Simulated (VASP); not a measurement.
Calculation: PBE GGA, VASP's PBE PAW potentials (set 64) (plane waves; VASP).

VASP input:

### KPOINTS
```
Regular mesh
0
gamma
  9 9 5
0 0 0
```

### INCAR
```
! general
SYSTEM   =  Lu
PREC     =  Accurate
ENCUT    =  400
LREAL    =  F
LASPH    =  T

! electronic loop
EDIFF    =  1E-6
NELM     =  100
ALGO     =  Normal
LMAXMIX  =  6

! smearing
ISMEAR   =  1
SIGMA    =  0.1

! functional
GGA      =  PE

! ions
IBRION   =  2
NSW      =  40
ISIF     =  2
EDIFFG   =  -0.01

! output
LWAVE    =  F
LCHARG   =  F
```

File POSCAR:
```
Lu
1.0
  1.7500000000  -3.0310890000   0.0000000000
  1.7500000000   3.0310890000   0.0000000000
  0.0000000000   0.0000000000   5.5500000000
Lu
2
Cartesian
  1.8699999999   1.0603650207   1.3875000000
  1.7500000000  -1.0103650207   4.1625000000
```

POTCAR, in this order: Lu_3 (PBE.64 set). Program: vasp_std.

The resulting files:

**OSZICAR**
```
       N       E                     dE             d eps       ncg     rms          rms(c)
DAV:   1     0.376965435078E+02    0.37697E+02   -0.79086E+03  5912   0.133E+03
DAV:   2    -0.680606359031E+01   -0.44503E+02   -0.43389E+02  5439   0.653E+02
DAV:   3    -0.878744903940E+01   -0.19814E+01   -0.18999E+01  5485   0.573E+01
DAV:   4    -0.889655117426E+01   -0.10910E+00   -0.98504E-01  5930   0.105E+01
DAV:   5    -0.890033537982E+01   -0.37842E-02   -0.37798E-02  5467   0.188E+00    0.255E+01
DAV:   6    -0.888607858858E+01    0.14257E-01   -0.37183E-02  5354   0.429E+00    0.151E+01
DAV:   7    -0.889219457774E+01   -0.61160E-02   -0.67885E-02  5182   0.566E+00    0.378E-01
DAV:   8    -0.889206761817E+01    0.12696E-03   -0.47580E-03  5287   0.101E+00    0.989E-02
DAV:   9    -0.889207840678E+01   -0.10789E-04   -0.21525E-04  5520   0.230E-01    0.305E-02
DAV:  10    -0.889207383063E+01    0.45761E-05   -0.21792E-05  5525   0.736E-02    0.330E-02
DAV:  11    -0.889207429148E+01   -0.46086E-06   -0.73977E-07  3109   0.164E-02
   1 F= -.88920743E+01 E0= -.88921597E+01  d E =-.889207E+01
       N       E                     dE             d eps       ncg     rms          rms(c)
DAV:   1    -0.889266715201E+01   -0.59332E-03   -0.30727E-01  4919   0.171E+01    0.113E-01
DAV:   2    -0.889493857116E+01   -0.22714E-02   -0.23017E-02  5349   0.143E+00    0.497E-02
DAV:   3    -0.889496691548E+01   -0.28344E-04   -0.39205E-04  5725   0.482E-01    0.383E-02
DAV:   4    -0.889496440523E+01    0.25103E-05   -0.29482E-05  5723   0.252E-01    0.135E-02
DAV:   5    -0.889496470859E+01   -0.30336E-06   -0.80932E-07  3096   0.312E-02
   2 F= -.88949647E+01 E0= -.88949086E+01  d E =-.289042E-02
       N       E                     dE             d eps       ncg     rms          rms(c)
DAV:   1    -0.888010394951E+01    0.14860E-01   -0.27634E+00  4791   0.513E+01    0.345E-01
DAV:   2    -0.890061374731E+01   -0.20510E-01   -0.20783E-01  5348   0.428E+00    0.161E-01
DAV:   3    -0.890086390028E+01   -0.25015E-03   -0.34867E-03  5745   0.142E+00    0.123E-01
DAV:   4    -0.890083993339E+01    0.23967E-04   -0.26790E-04  5819   0.771E-01    0.415E-02
DAV:   5    -0.890084395648E+01   -0.40231E-05   -0.18836E-05  5360   0.105E-01    0.474E-03
DAV:   6    -0.890084332164E+01    0.63484E-06   -0.10591E-06  2945   0.687E-02
   3 F= -.89008433E+01 E0= -.89004593E+01  d E =-.876903E-02
       N       E                     dE             d eps       ncg     rms          rms(c)
DAV:   1    -0.881797438880E+01    0.82870E-01   -0.11026E+01  4770   0.102E+02    0.705E-01
DAV:   2    -0.890099818641E+01   -0.83024E-01   -0.84141E-01  5367   0.883E+00    0.382E-01
DAV:   3    -0.890208154489E+01   -0.10834E-02   -0.14824E-02  5846   0.271E+00    0.295E-01
DAV:   4    -0.890195948954E+01    0.12206E-03   -0.11632E-03  5654   0.170E+00    0.822E-02
DAV:   5    -0.890197543185E+01   -0.15942E-04   -0.84286E-05  5733   0.131E-01    0.120E-02
DAV:   6    -0.890197278094E+01    0.26509E-05   -0.85390E-06  5235   0.151E-01    0.572E-03
DAV:   7    -0.890197264381E+01    0.13713E-06   -0.34948E-07  2814   0.126E-02
   4 F= -.89019726E+01 E0= -.89015751E+01  d E =-.989835E-02
       N       E                     dE             d eps       ncg     rms          rms(c)
DAV:   1    -0.888975689686E+01    0.12216E-01   -0.17772E+00  4772   0.411E+01    0.286E-01
DAV:   2    -0.890285047296E+01   -0.13094E-01   -0.13249E-01  5369   0.346E+00    0.155E-01
DAV:   3    -0.890303084554E+01   -0.18037E-03   -0.24296E-03  5741   0.114E+00    0.116E-01
DAV:   4    -0.890301817969E+01    0.12666E-04   -0.21375E-04  5728   0.710E-01    0.286E-02
DAV:   5    -0.890301968686E+01   -0.15072E-05   -0.11150E-05  5230   0.491E-02    0.333E-03
DAV:   6    -0.890301957573E+01    0.11113E-06   -0.65525E-07  2821   0.368E-02
   5 F= -.89030196E+01 E0= -.89025444E+01  d E =-.109453E-01
```

### OUTCAR
```
------------------------ aborting loop because EDIFF is reached ----------------------------------------
  FORCE on cell =-STRESS in cart. coord.  units (eV):
  Direction    XX          YY          ZZ          XY          YZ          ZX
  --------------------------------------------------------------------------------------
  Total        0.1419204      0.1505524     -0.2508365     -0.0007452      0.0000000      0.0000000
  in kB        3.8618523      4.0967417     -6.8256118     -0.0202771      0.0000000      0.0000000
  external PRESSURE =       0.3776607 kB  Pullay stress =       0.0000000 kB
  volume of cell :       58.88
      direct lattice vectors                 reciprocal lattice vectors
     1.750000000 -3.031089000  0.000000000     0.285714286 -0.164957215  0.000000000
     1.750000000  3.031089000  0.000000000     0.285714286  0.164957215  0.000000000
     0.000000000  0.000000000  5.550000000     0.000000000  0.000000000  0.180180180
 POSITION                                       TOTAL-FORCE (eV/Angst)
 -----------------------------------------------------------------------------------
      1.80998      1.03266      1.38750        -0.001558      0.005347      0.000000
      1.81002     -0.98266      4.16250         0.001558     -0.005347      0.000000
 -----------------------------------------------------------------------------------
    total drift:                               -0.000006      0.000012     -0.000000
  FREE ENERGIE OF THE ION-ELECTRON SYSTEM (eV)
  ---------------------------------------------------
  free  energy   TOTEN  =        -8.9030195757 eV

  energy  without entropy=       -8.9015940734  energy(sigma->0) =       -8.90254441

 reached required accuracy - stopping structural energy minimisation
```
(Selected blocks of OUTCAR.)

### CONTCAR
```
Lu
   1.00000000000000
     1.7500000000000000   -3.0310890000000001    0.0000000000000000
     1.7500000000000000    3.0310890000000001    0.0000000000000000
     0.0000000000000000    0.0000000000000000    5.5499999999999998
  Lu
     2
Direct
     0.3467925802613555    0.6874820359875395    0.2500000000000000
     0.6792452732386445    0.3550515390124605    0.7500000000000000
```

### OUTCAR
```
 val. band max:        2.7810153976   @ k =  -0.4444   0.3333   0.2000

 cond. band min:       2.7991323085   @ k =   0.0000   0.3333   0.4000


 Fermi energy:         2.7891739321

 k-point     1 :       0.0000    0.0000    0.0000
  band No.  band energies     occupation
      1     -24.2614      2.00000
      2     -23.8483      2.00000
      3     -23.8472      2.00000
      4     -23.7719      2.00000
      5     -23.7713      2.00000
      6     -23.7480      2.00000
      7      -3.2444      2.00000
      8       0.3429      2.00000
      9       3.3362     -0.00000
     10       5.0010      0.00000
     11       5.0062      0.00000
     12       5.2762      0.00000
     13       5.7057      0.00000

 k-point     2 :       0.1111    0.0000    0.0000
  band No.  band energies     occupation
      1     -24.2425      2.00000
      2     -23.8866      2.00000
      3     -23.8611      2.00000
      4     -23.8128      2.00000
      5     -23.7772      2.00000
      6     -23.7567      2.00000
      7      -2.9513      2.00000
      8       0.6417      2.00000
      9       3.1399     -0.00001
     10       4.3559     -0.00000
     11       5.2805      0.00000
     12       5.3071      0.00000
     13       5.7333      0.00000

 k-point     3 :       0.0000    0.1111    0.0000
  band No.  band energies     occupation
      1     -24.2425      2.00000
      2     -23.8866      2.00000
      3     -23.8611      2.00000
      4     -23.8129      2.00000
      5     -23.7771      2.00000
      6     -23.7567      2.00000
      7      -2.9513      2.00000
      8       0.6417      2.00000
      9       3.1399     -0.00001
     10       4.3559     -0.00000
     11       5.2805      0.00000
     12       5.3072      0.00000
     13       5.8868      0.00000

 k-point     4 :      -0.1111    0.1111    0.0000
  band No.  band energies     occupation
      1     -24.2424      2.00000
      2     -23.8873      2.00000
      3     -23.8603      2.00000
...
```

The compound is Lu in the hcp structure. In the starting cell atoms are displaced from their ideal sites. This run relaxes the ions in a fixed cell. Symmetry was kept, so distortions that lower it aren't found.
